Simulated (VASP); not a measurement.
Level of theory: PBE GGA, VASP's PBE PAW potentials (set 64) (plane waves; VASP).

The input files of a VASP run:

**KPOINTS**
```
Automatic mesh
0
Gamma
1 1 1
0 0 0
```

INCAR:
```
NSW = 60
ISMEAR = 0   # Gaussian
ENCUT = 400   # plane-wave cut-off (eV)
GGA = PE   # PBE
ISYM = 0
LASPH = T   # aspherical one-centre terms
NELM = 100   # most electronic steps
NELMIN = 4
PREC = Normal
NELECT = 284.0
IBRION = 2   # conjugate gradients
SIGMA = 0.05   # width (eV)
LWAVE = F
LMAXMIX = 4
EDIFFG = -0.03
EDIFF = 1E-5
ALGO = Fast   # Davidson, then RMM-DIIS
LREAL = Auto
ISIF = 2
LCHARG = F
SYSTEM = Ga36CN35
```

**POSCAR**
```
Ga36CN35
1
    4.8683178927    -8.4321738171     0.0000000000
    4.8683178927     8.4321738171     0.0000000000
    0.0000000000     0.0000000000    10.5562839806
Ga N C
36 35 1
Direct
  0.2222220000   0.1111110000   0.2500000000
  0.1111110000   0.2222220000   0.0000000000
  0.2222220000   0.1111110000   0.7500000000
  0.1111110000   0.2222220000   0.5000000000
  0.2222220000   0.4444440000   0.2500000000
  0.1111110000   0.5555560000   0.0000000000
  0.2222220000   0.4444440000   0.7500000000
  0.1111110000   0.5555560000   0.5000000000
  0.2222220000   0.7777780000   0.2500000000
  0.1111110000   0.8888890000   0.0000000000
  0.2222220000   0.7777780000   0.7500000000
  0.1111110000   0.8888890000   0.5000000000
  0.5555560000   0.1111110000   0.2500000000
  0.4444440000   0.2222220000   0.0000000000
  0.5555560000   0.1111110000   0.7500000000
  0.4398540000   0.2203680000   0.5044820000
  0.5571430000   0.4459850000   0.2461240000
  0.4444440000   0.5555560000   0.0000000000
  0.5555560000   0.4444440000   0.7500000000
  0.4408870000   0.5486690000   0.4999970000
  0.5555560000   0.7777780000   0.2500000000
  0.4444440000   0.8888890000   0.0000000000
  0.5555560000   0.7777780000   0.7500000000
  0.4444440000   0.8888890000   0.5000000000
  0.8888890000   0.1111110000   0.2500000000
  0.7777780000   0.2222220000   0.0000000000
  0.8888890000   0.1111110000   0.7500000000
  0.7777780000   0.2222220000   0.5000000000
  0.8888890000   0.4444440000   0.2500000000
  0.7777780000   0.5555560000   0.0000000000
  0.8888890000   0.4444440000   0.7500000000
  0.7834170000   0.5577960000   0.5017320000
  0.8888890000   0.7777780000   0.2500000000
  0.7777780000   0.8888890000   0.0000000000
  0.8888890000   0.7777780000   0.7500000000
  0.7777780000   0.8888890000   0.5000000000
  0.2182470000   0.1085630000   0.4372870000
  0.1111110000   0.2222220000   0.1885000000
  0.2222220000   0.1111110000   0.9385000000
  0.1111110000   0.2222220000   0.6885000000
  0.2181940000   0.4424130000   0.4413840000
  0.1111110000   0.5555560000   0.1885000000
  0.2222220000   0.4444440000   0.9385000000
  0.1111110000   0.5555560000   0.6885000000
  0.2222220000   0.7777780000   0.4385000000
  0.1111110000   0.8888890000   0.1885000000
  0.2222220000   0.7777780000   0.9385000000
  0.1111110000   0.8888890000   0.6885000000
  0.5504540000   0.1084560000   0.4393280000
  0.4420400000   0.2202410000   0.1914730000
  0.5555560000   0.1111110000   0.9385000000
  0.4438350000   0.2176940000   0.6847170000
  0.4459240000   0.5541460000   0.1876730000
  0.5555560000   0.4444440000   0.9385000000
  0.4420270000   0.5538220000   0.6897780000
  0.5533160000   0.7744600000   0.4406690000
  0.4444440000   0.8888890000   0.1885000000
  0.5555560000   0.7777780000   0.9385000000
  0.4444440000   0.8888890000   0.6885000000
  0.8888890000   0.1111110000   0.4385000000
  0.7777780000   0.2222220000   0.1885000000
  0.8888890000   0.1111110000   0.9385000000
  0.7777780000   0.2222220000   0.6885000000
  0.8917550000   0.4504960000   0.4378200000
  0.7795290000   0.5531190000   0.1930920000
  0.8888890000   0.4444440000   0.9385000000
  0.7794330000   0.5603620000   0.6876710000
  0.8907020000   0.7818900000   0.4348710000
  0.7777780000   0.8888890000   0.1885000000
  0.8888890000   0.7777780000   0.9385000000
  0.7777780000   0.8888890000   0.6885000000
  0.5580270000   0.4449200000   0.4424060000
```

POTCAR, in this order: Ga N C (PBE.64 set). Program: vasp_gam.

Output of the run:

OUTCAR:
```
 ion  position               nearest neighbor table
   1  0.222  0.111  0.250-  50 1.95  37 1.98  38 1.98  46 1.98   2 3.24   4 3.24  14 3.24  12 3.24
                            10 3.24   5 3.25   9 3.25  25 3.25  33 3.25  13 3.25  16 3.25  17 3.26
   2  0.111  0.222  0.000-  39 1.98  43 1.98  62 1.98  38 1.99   1 3.24   3 3.24   5 3.24   7 3.24
                            25 3.24  27 3.24  14 3.25  26 3.25  10 3.25  34 3.25  18 3.25   6 3.25
   3  0.222  0.111  0.750-  40 1.98  48 1.98  39 1.99  52 1.99  16 3.18   4 3.24   2 3.24  14 3.24
                            10 3.24  12 3.24   7 3.25  11 3.25  27 3.25  35 3.25  19 3.25  15 3.25
   4  0.111  0.222  0.500-  41 1.96  37 1.98  60 1.98  40 1.99  20 3.19  16 3.21   1 3.24   3 3.24
                             5 3.24   7 3.24  25 3.24  27 3.24  12 3.25  28 3.25  36 3.25   8 3.25
   5  0.222  0.444  0.250-  38 1.98  42 1.98  53 2.00  41 2.02  20 3.22   4 3.24   2 3.24  18 3.24
                             6 3.24   8 3.24   1 3.25  29 3.25  25 3.25   9 3.25  21 3.25  17 3.25
   6  0.111  0.556  0.000-  47 1.98  66 1.98  43 1.98  42 1.99   9 3.24  11 3.24  29 3.24  31 3.24
                             5 3.24   7 3.24  10 3.25  18 3.25  30 3.25  22 3.25  26 3.25   2 3.25
   7  0.222  0.444  0.750-  55 1.96  40 1.98  44 1.98  43 1.99  20 3.22   4 3.24   2 3.24  18 3.24
                             6 3.24   8 3.24   3 3.25  31 3.25  27 3.25  19 3.25  11 3.25  23 3.25
   8  0.111  0.556  0.500-  41 1.96  64 1.96  45 1.98  44 1.99  32 3.20  11 3.24   9 3.24  31 3.24
                            29 3.24   7 3.24   5 3.24  20 3.24  12 3.25  24 3.25  28 3.25   4 3.25
   9  0.222  0.778  0.250-  46 1.98  42 1.98  57 1.98  45 1.99  10 3.24  12 3.24   6 3.24   8 3.24
                            22 3.24  24 3.24   1 3.25  33 3.25  29 3.25  13 3.25   5 3.25  21 3.25
  10  0.111  0.889  0.000-  47 1.98  39 1.98  70 1.98  46 1.99   9 3.24  11 3.24   1 3.24   3 3.24
                            33 3.24  35 3.24   6 3.25  22 3.25  34 3.25   2 3.25  30 3.25  14 3.25
  11  0.222  0.778  0.750-  48 1.98  44 1.98  59 1.98  47 1.99  10 3.24  12 3.24   6 3.24   8 3.24
                            22 3.24  24 3.24   3 3.25  35 3.25  31 3.25  15 3.25  23 3.25   7 3.25
  12  0.111  0.889  0.500-  37 1.97  68 1.98  45 1.98  48 1.99  32 3.21  16 3.21   9 3.24  11 3.24
                             1 3.24   3 3.24  33 3.24  35 3.24  24 3.25   8 3.25   4 3.25  36 3.25
  13  0.556  0.111  0.250-  50 1.98  61 1.98  57 1.98  49 2.00  26 3.24  28 3.24  22 3.24  24 3.24
                            14 3.24  25 3.25  21 3.25  29 3.25   9 3.25   1 3.25  17 3.25  16 3.29
  14  0.444  0.222  0.000-  39 1.98  54 1.98  51 1.98  50 2.02  17 3.21   3 3.24   1 3.24  19 3.24
                            13 3.24  15 3.24   2 3.25  22 3.25  10 3.25  18 3.25  26 3.25  30 3.25
  15  0.556  0.111  0.750-  52 1.97  63 1.98  59 1.98  51 1.99  16 3.21  26 3.24  28 3.24  22 3.24
                            24 3.24  14 3.24  27 3.25  19 3.25  23 3.25  31 3.25  11 3.25   3 3.25
  16  0.440  0.220  0.504-  52 1.90  49 2.00  37 2.00  72 2.00   3 3.18  20 3.19  19 3.21   4 3.21
                            15 3.21  12 3.21  24 3.25   1 3.25  28 3.28  13 3.29  32 3.32  17 3.33
  17  0.557  0.446  0.246-  53 1.95  65 1.96  50 1.99  72 2.07  30 3.20  18 3.20  14 3.21  33 3.23
                            29 3.24  21 3.24  13 3.25   5 3.25  20 3.25   1 3.26  32 3.30  16 3.33
  18  0.444  0.556  0.000-  53 1.98  43 1.98  58 1.98  54 1.98  17 3.20   7 3.24   5 3.24  21 3.24
                            23 3.24  19 3.24  22 3.25   6 3.25   2 3.25  34 3.25  30 3.25  14 3.25
  19  0.556  0.444  0.750-  55 1.98  54 1.99  67 2.00  52 2.03  16 3.21  20 3.22  14 3.24  30 3.24
                            18 3.24  15 3.25  31 3.25   3 3.25  35 3.25  23 3.25   7 3.25  32 3.25
  20  0.441  0.549  0.500-  72 1.96  41 1.98  55 2.00  56 2.00  16 3.19   4 3.19   5 3.22   7 3.22
...
```

**OSZICAR**
```
...
RMM:   3    -0.438543922821E+03   -0.71534E-04   -0.43379E-03   395   0.121E-01    0.150E-01
RMM:   4    -0.438543558971E+03    0.36385E-03   -0.61377E-04   363   0.505E-02    0.677E-02
RMM:   5    -0.438543472356E+03    0.86615E-04   -0.28172E-04   355   0.339E-02    0.285E-02
RMM:   6    -0.438543469314E+03    0.30417E-05   -0.12575E-04   341   0.209E-02    0.101E-02
RMM:   7    -0.438543470148E+03   -0.83373E-06   -0.18975E-05   225   0.857E-03
   3 F= -.43854347E+03 E0= -.43850778E+03  d E =-.273093E+00
       N       E                     dE             d eps       ncg     rms          rms(c)
DAV:   1    -0.438575518981E+03   -0.32050E-01   -0.60615E+00   380   0.626E+00    0.904E-01
RMM:   2    -0.438607197437E+03   -0.31678E-01   -0.13792E-01   358   0.763E-01    0.122E+00
RMM:   3    -0.438579294516E+03    0.27903E-01   -0.26720E-02   369   0.314E-01    0.291E-01
RMM:   4    -0.438578159751E+03    0.11348E-02   -0.54923E-03   373   0.147E-01    0.149E-01
RMM:   5    -0.438577835723E+03    0.32403E-03   -0.16694E-03   361   0.822E-02    0.682E-02
RMM:   6    -0.438577803694E+03    0.32029E-04   -0.45395E-04   387   0.417E-02    0.280E-02
RMM:   7    -0.438577807536E+03   -0.38421E-05   -0.10397E-04   356   0.184E-02    0.123E-02
RMM:   8    -0.438577808611E+03   -0.10743E-05   -0.15498E-05   216   0.802E-03
   4 F= -.43857781E+03 E0= -.43854603E+03  d E =-.343385E-01
       N       E                     dE             d eps       ncg     rms          rms(c)
DAV:   1    -0.438578776406E+03   -0.96887E-03   -0.28160E-01   420   0.134E+00    0.189E-01
RMM:   2    -0.438580307165E+03   -0.15308E-02   -0.63254E-03   358   0.164E-01    0.282E-01
RMM:   3    -0.438578983989E+03    0.13232E-02   -0.12214E-03   369   0.679E-02    0.662E-02
RMM:   4    -0.438578930345E+03    0.53644E-04   -0.27459E-04   374   0.320E-02    0.324E-02
RMM:   5    -0.438578915276E+03    0.15069E-04   -0.75649E-05   337   0.178E-02    0.138E-02
RMM:   6    -0.438578914177E+03    0.10990E-05   -0.19055E-05   221   0.885E-03
   5 F= -.43857891E+03 E0= -.43854818E+03  d E =-.354440E-01
       N       E                     dE             d eps       ncg     rms          rms(c)
DAV:   1    -0.438591834038E+03   -0.12919E-01   -0.14098E+00   364   0.300E+00    0.522E-01
RMM:   2    -0.438607982438E+03   -0.16148E-01   -0.42665E-02   364   0.394E-01    0.956E-01
RMM:   3    -0.438591328068E+03    0.16654E-01   -0.10228E-02   365   0.181E-01    0.133E-01
RMM:   4    -0.438591306352E+03    0.21716E-04   -0.23295E-03   388   0.851E-02    0.880E-02
RMM:   5    -0.438591204961E+03    0.10139E-03   -0.35716E-04   359   0.406E-02    0.357E-02
RMM:   6    -0.438591194601E+03    0.10360E-04   -0.11716E-04   350   0.220E-02    0.158E-02
RMM:   7    -0.438591195533E+03   -0.93196E-06   -0.32837E-05   251   0.106E-02
   6 F= -.43859120E+03 E0= -.43856238E+03  d E =-.122814E-01
       N       E                     dE             d eps       ncg     rms          rms(c)
DAV:   1    -0.438592181573E+03   -0.98697E-03   -0.14582E-01   420   0.963E-01    0.169E-01
RMM:   2    -0.438593940984E+03   -0.17594E-02   -0.44367E-03   364   0.127E-01    0.326E-01
RMM:   3    -0.438592129709E+03    0.18113E-02   -0.10626E-03   363   0.588E-02    0.449E-02
RMM:   4    -0.438592135592E+03   -0.58834E-05   -0.29450E-04   388   0.284E-02    0.296E-02
RMM:   5    -0.438592124584E+03    0.11008E-04   -0.34652E-05   254   0.129E-02    0.115E-02
RMM:   6    -0.438592123776E+03    0.80784E-06   -0.11985E-05   221   0.688E-03
   7 F= -.43859212E+03 E0= -.43856396E+03  d E =-.132096E-01
       N       E                     dE             d eps       ncg     rms          rms(c)
DAV:   1    -0.438594993279E+03   -0.28687E-02   -0.91479E-01   364   0.245E+00    0.207E-01
RMM:   2    -0.438596959419E+03   -0.19661E-02   -0.16094E-02   358   0.276E-01    0.243E-01
RMM:   3    -0.438596429809E+03    0.52961E-03   -0.32726E-03   400   0.109E-01    0.107E-01
RMM:   4    -0.438596241568E+03    0.18824E-03   -0.39399E-04   362   0.441E-02    0.556E-02
RMM:   5    -0.438596178293E+03    0.63275E-04   -0.20369E-04   358   0.300E-02    0.245E-02
RMM:   6    -0.438596174011E+03    0.42814E-05   -0.79460E-05   328   0.177E-02
   8 F= -.43859617E+03 E0= -.43856747E+03  d E =-.405024E-02
       N       E                     dE             d eps       ncg     rms          rms(c)
DAV:   1    -0.438596220941E+03   -0.42648E-04   -0.84778E-02   396   0.747E-01    0.647E-02
RMM:   2    -0.438596410523E+03   -0.18958E-03   -0.15308E-03   358   0.850E-02    0.755E-02
RMM:   3    -0.438596361557E+03    0.48966E-04   -0.31736E-04   402   0.338E-02    0.341E-02
RMM:   4    -0.438596343980E+03    0.17578E-04   -0.37895E-05   272   0.137E-02    0.177E-02
RMM:   5    -0.438596338513E+03    0.54664E-05   -0.18696E-05   217   0.911E-03
   9 F= -.43859634E+03 E0= -.43856748E+03  d E =-.421474E-02
       N       E                     dE             d eps       ncg     rms          rms(c)
DAV:   1    -0.438597121177E+03   -0.77720E-03   -0.52157E-01   364   0.186E+00    0.123E-01
RMM:   2    -0.438597814486E+03   -0.69331E-03   -0.84151E-03   358   0.200E-01    0.499E-02
RMM:   3    -0.438597910838E+03   -0.96352E-04   -0.14667E-03   398   0.766E-02    0.390E-02
RMM:   4    -0.438597892502E+03    0.18337E-04   -0.17419E-04   376   0.291E-02    0.268E-02
RMM:   5    -0.438597889370E+03    0.31319E-05   -0.59704E-05   328   0.167E-02
  10 F= -.43859789E+03 E0= -.43856889E+03  d E =-.155086E-02
       N       E                     dE             d eps       ncg     rms          rms(c)
DAV:   1    -0.438597892613E+03   -0.11174E-06   -0.27521E-02   412   0.427E-01    0.306E-02
RMM:   2    -0.438597930984E+03   -0.38370E-04   -0.45890E-04   358   0.470E-02    0.124E-02
RMM:   3    -0.438597937694E+03   -0.67107E-05   -0.85859E-05   319   0.185E-02    0.100E-02
RMM:   4    -0.438597937141E+03    0.55352E-06   -0.96759E-06   214   0.700E-03
  11 F= -.43859794E+03 E0= -.43856907E+03  d E =-.159863E-02
       N       E                     dE             d eps       ncg     rms          rms(c)
DAV:   1    -0.438598312838E+03   -0.37514E-03   -0.26260E-01   364   0.132E+00    0.995E-02
RMM:   2    -0.438598682063E+03   -0.36923E-03   -0.44258E-03   358   0.147E-01    0.518E-02
RMM:   3    -0.438598771015E+03   -0.88953E-04   -0.80371E-04   399   0.563E-02    0.665E-02
RMM:   4    -0.438598709983E+03    0.61033E-04   -0.11466E-04   356   0.220E-02    0.261E-02
RMM:   5    -0.438598694915E+03    0.15068E-04   -0.73876E-05   337   0.180E-02    0.714E-03
RMM:   6    -0.438598695579E+03   -0.66362E-06   -0.11887E-05   219   0.744E-03
  12 F= -.43859870E+03 E0= -.43857029E+03  d E =-.758438E-03
       N       E                     dE             d eps       ncg     rms          rms(c)
DAV:   1    -0.438598695560E+03   -0.64452E-06   -0.31320E-06   260   0.461E-03    0.247E-03
RMM:   2    -0.438598695643E+03   -0.83652E-07   -0.11714E-06   190   0.268E-03    0.153E-03
RMM:   3    -0.438598695665E+03   -0.21306E-07   -0.13969E-07    63   0.132E-03    0.129E-03
RMM:   4    -0.438598695650E+03    0.15067E-07   -0.26747E-08    45   0.124E-03
  13 F= -.43859870E+03 E0= -.43857028E+03  d E =-.758509E-03
       N       E                     dE             d eps       ncg     rms          rms(c)
DAV:   1    -0.438598843148E+03   -0.14748E-03   -0.11560E-01   364   0.877E-01    0.682E-02
RMM:   2    -0.438599007530E+03   -0.16438E-03   -0.20362E-03   358   0.102E-01    0.320E-02
RMM:   3    -0.438599042086E+03   -0.34556E-04   -0.38603E-04   405   0.388E-02    0.365E-02
RMM:   4    -0.438599027161E+03    0.14925E-04   -0.41276E-05   271   0.139E-02    0.196E-02
RMM:   5    -0.438599019549E+03    0.76117E-05   -0.30531E-05   244   0.116E-02
  14 F= -.43859902E+03 E0= -.43857087E+03  d E =-.323899E-03
```

OUTCAR:
```
------------------------ aborting loop because EDIFF is reached ----------------------------------------
  FORCE on cell =-STRESS in cart. coord.  units (eV):
  Direction    XX          YY          ZZ          XY          YZ          ZX
  --------------------------------------------------------------------------------------
  Total      -33.1185012    -32.7995795    -35.6067572     -0.0555654      0.0159322      0.0035535
  in kB      -61.2240024    -60.6344326    -65.8238780     -0.1027200      0.0294529      0.0065690
  external PRESSURE =     -62.5607710 kB  Pullay stress =       0.0000000 kB
  volume of cell :      866.68
      direct lattice vectors                 reciprocal lattice vectors
     4.868317893 -8.432173817  0.000000000     0.102704879 -0.059296690  0.000000000
     4.868317893  8.432173817  0.000000000     0.102704879  0.059296690  0.000000000
     0.000000000  0.000000000 10.556283981     0.000000000  0.000000000  0.094730305
  FREE ENERGIE OF THE ION-ELECTRON SYSTEM (eV)
  ---------------------------------------------------
  free  energy   TOTEN  =      -438.5990195489 eV

  energy  without entropy=     -438.5427302432  energy(sigma->0) =     -438.57087490

 reached required accuracy - stopping structural energy minimisation
```
(Selected blocks of OUTCAR.)

CONTCAR:
```
Ga36CN35
   1.00000000000000
     4.8683178927000004   -8.4321738171000007    0.0000000000000000
     4.8683178927000004    8.4321738171000007    0.0000000000000000
     0.0000000000000000    0.0000000000000000   10.5562839805999999
  Ga              N               C
    36    35     1
Direct
     0.2222314247489104    0.1112879561482114    0.2493462267477346
     0.1104773136306936    0.2218140216138933    0.0004484961230575
     0.2207128176986028    0.1108773955714843    0.7511397699031976
     0.1100622817525424    0.2215719301274670    0.5006229088023413
     0.2221749653921427    0.4439630301542511    0.2492704403457364
     0.1112391010633620    0.5557917754568561    0.0000575140337327
     0.2208762454362619    0.4430314544246964    0.7512011954557215
     0.1116606856304882    0.5567762900585137    0.5017929997356161
     0.2222021468433404    0.7776372568815905    0.2496811269688128
     0.1112418968550460    0.8886812585399799    0.0000266134823923
     0.2221765092917579    0.7777145966140094    0.7513669390157098
     0.1116092661809498    0.8879854502079639    0.5017784112421539
     0.5555875161776250    0.1111309335659453    0.2493486748571240
     0.4441245887751091    0.2215419004493616    0.9987107317754121
     0.5564713736367382    0.1107574905076675    0.7511864973178412
     0.4426547357547179    0.2188993949256738    0.5033495825990707
     0.5556540963565352    0.4442068627882454    0.2480177606206270
     0.4440838810400164    0.5556412621092925    0.9988088826057957
     0.5554901054024141    0.4442547215197448    0.7503578246142908
     0.4426011697379060    0.5567089583695279    0.5033166852686171
     0.5555231864091509    0.7772336523204618    0.2492984253944040
     0.4441733650906584    0.8887310800398421    0.0001012625111074
     0.5564876308651717    0.7787522938501326    0.7512059884330738
     0.4427539976062070    0.8878760354785838    0.5016913848674815
     0.8885925881569678    0.1109002648308363    0.2497659146292414
     0.7778255909208841    0.2220351511239594    0.0004936337101344
     0.8885279578331976    0.1109551700023775    0.7506981079640237
     0.7777995654033455    0.2218837350560726    0.5006008545610036
     0.8887366292148882    0.4443413547150619    0.2492989004202682
     0.7783962550942030    0.5558971266783614    0.9987018572990806
     0.8890341876005450    0.4432424509367049    0.7511422132169334
     0.7807391530974587    0.5569651200350402    0.5032626947346642
     0.8886716340283070    0.7776821585288333    0.2493793277373661
     0.7778825325542442    0.8891363028494567    0.0004033425515453
     0.8889111329767559    0.7790839228309868    0.7511040718927389
     0.7777231596128356    0.8890795429679513    0.5006156465891021
     0.2211007937359569    0.1101149032168474    0.4380470762686963
     0.1109018625669809    0.2220084915069430    0.1888234118058377
     0.2215053552557135    0.1108184318507990    0.9385158358108646
     0.1105777866362156    0.2218803956112094    0.6883150751188937
     0.2210305052861991    0.4440293893838141    0.4379994110091324
     0.1113019245871181    0.5555509011709786    0.1883063391143273
     0.2215083935998689    0.4438754838223574    0.9386139184193186
     0.1112125548081762    0.5556844317640892    0.6887013946834973
     0.2219607455202964    0.7775583766552748    0.4382800261817839
     0.1112250657670603    0.8887670832282163    0.1882895319586729
     0.2222428795787284    0.7777573611581481    0.9387210323882709
     0.1111738881571255    0.8886313764945654    0.6886965402944034
     0.5553731357749693    0.1100486818416268    0.4380578026658185
     0.4435140058940874    0.2203967786060392    0.1861132676277091
     0.5558234317357558    0.1107566526942651    0.9385730569655154
     0.4433280617430075    0.2202678480601886    0.6901611710781826
     0.4435324739094403    0.5558435068067619    0.1861948315527076
     0.5556245512128692    0.4443286077326368    0.9376303472313048
     0.4434030007010460    0.5561084881040332    0.6901697406584056
     0.5553175380422998    0.7781874588211752    0.4379840595257929
     0.4443371111580689    0.8885824369275017    0.1883612995696320
     0.5558292504633817    0.7781686741614913    0.9385951358458003
     0.4440304258299759    0.8885490655482763    0.6886289593630575
     0.8884536195429874    0.1108367040251874    0.4382344201251467
     0.7776416002818776    0.2222669683925399    0.1888463431502196
     0.8886539463890976    0.1109992838937456    0.9385767786187500
     0.7776316871213970    0.2221261357112942    0.6882357274353380
     0.8895647895762869    0.4442575206892704    0.4379957006655606
     0.7794406629178731    0.5563672432543677    0.1860901766532430
     0.8892026679650826    0.4441349491524636    0.9385467712660835
     0.7794589345551965    0.5563219324947734    0.6901872144027500
     0.8895381725822099    0.7784723466504319    0.4380485747135304
     0.7775262360990829    0.8885618857475990    0.1887928760542716
     0.8891838226224177    0.7784066806606087    0.9384544315898854
     0.7775914752243570    0.8888965074761567    0.6883039900935446
     0.5554869552878160    0.4442117144052725    0.4363188220668444
```

At this cut-off the stress carries a Pulay error, which pulls relaxed volumes low. The cell is charged, with a uniform compensating background. The supercell is sampled at Γ alone, which is coarse: total energies, pressure and levels can be off, energies of defects by several tenths of an eV.

The cell is a supercell with a defect, built from GaN (wurtzite): C_N, charge +3. This charge is a formal one: the holes are spread by the smearing over three nearly degenerate levels at the top of the valence band (fillings 1.42, 0.29 and 0.28), so the run doesn't show a stable, localised +3 state of the defect. The run is not spin-polarised, so no state with unpaired spins was tried.
